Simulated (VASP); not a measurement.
Input:

```yaml
crystal:
  lattice:
    - [2.10630, -3.64822, 0.00000]
    - [2.10630, 3.64822, 0.00000]
    - [0.00000, 0.00000, 5.90580]
  atoms:
    - { symbol: Mn, position: [0.00000, 0.00000, 0.50000], spin: 3.6 }
    - { symbol: Mn, position: [0.00000, 0.00000, 0.00000], spin: 3.6 }
    - { symbol: Sb, position: [0.33333, 0.66667, 0.25000] }
    - { symbol: Sb, position: [0.66667, 0.33333, 0.75000] }
```

These are PBE GGA, VASP's PBE PAW potentials (set 64) (plane waves; VASP) values and carry that method's errors. Run with 400 eV cut-off, 11×11×7 Γ-centred mesh, first-order Methfessel-Paxton smearing of 0.10 eV, potentials Mn_pv Sb.

Gaps are read on the run's mesh, which can miss a band edge. The moments were started parallel, and other spin orders were not tried in this run. Unless said otherwise, spin-orbit coupling is left out, though it shifts the bands of the heavy elements here.

Problem. What does the run give for the cell moment, energy per atom (σ→0), pressure, band gap (on the k-mesh) with the smallest direct gap where there is one?

Solution. 
```
Property                                                    Result
------------------------  ----------------------------------------
band gap (on the k-mesh)  none (metal, semimetal or under 0.01 eV)
cell moment                                                6.98 μB
energy per atom (σ→0)                               -6.548 eV/atom
pressure                                                 -5.76 GPa
```

Problem. Give the moment on each site (PAW-sphere projection).

Solution. 
| site | moment (μB) |
|---|---|
| Mn1 | 3.54 |
| Mn2 | 3.54 |
| Sb3 | -0.14 |
| Sb4 | -0.14 |

Total energies compare only between runs with the same potentials, cut-off and functional.

The compound is MnSb in the NiAs type structure. The cell was not relaxed at this level. The run is one of a series of settings (KPOINTS 11×11×7 Γ-centred mesh against the base run), some of them coarse on purpose.
